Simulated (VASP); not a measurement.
Input:

```
NiH
1.0
    0.00000     1.83263     1.83263
    1.83263     0.00000     1.83263
    1.83263     1.83263     0.00000
Ni H
1 1
Cartesian
  0.00000   0.00000   0.00000
  1.83263   1.83263   1.83263
```

Computed with PBEsol GGA, VASP's PBE PAW potentials (set 64) (plane waves; VASP). Numerical set-up: 530 eV cut-off, 15×15×15 Γ-centred mesh, first-order Methfessel-Paxton smearing of 0.10 eV, potentials Ni H.

Finite-difference elastic constants of metals are sensitive to mesh and smearing; shear constants can be off by tens of GPa.

Question: Give the elastic stiffness tensor with the ions relaxed (GPa, in the frame of the cell).

Answer: 
|  | xx | yy | zz | yz | xz | xy |
|---|---|---|---|---|---|---|
| xx | 307 | 187 | 187 | 0.0 | 0.0 | 0.0 |
| yy | 187 | 307 | 187 | 0.0 | 0.0 | 0.0 |
| zz | 187 | 187 | 307 | 0.0 | 0.0 | 0.0 |
| yz | 0.0 | 0.0 | 0.0 | 83.7 | 0.0 | 0.0 |
| xz | 0.0 | 0.0 | 0.0 | 0.0 | 83.7 | 0.0 |
| xy | 0.0 | 0.0 | 0.0 | 0.0 | 0.0 | 83.7 |

Question: Estimate the Hill bulk modulus, Hill shear modulus, Young's modulus, Poisson's ratio.

Answer: 
```json
{
 "hill_bulk_modulus": "227 GPa",
 "hill_shear_modulus": "73.4 GPa",
 "Young's modulus": "199 GPa",
 "Poisson's ratio": "0.354"
}
```

The structure comes from a computed database's NiH entry (Fm-3m); how it stands against other phases isn't given here. It was relaxed first. The run is not spin-polarised, so no magnetic state was tried. The electron count is odd and the run is not spin-polarised, which forces a metal.
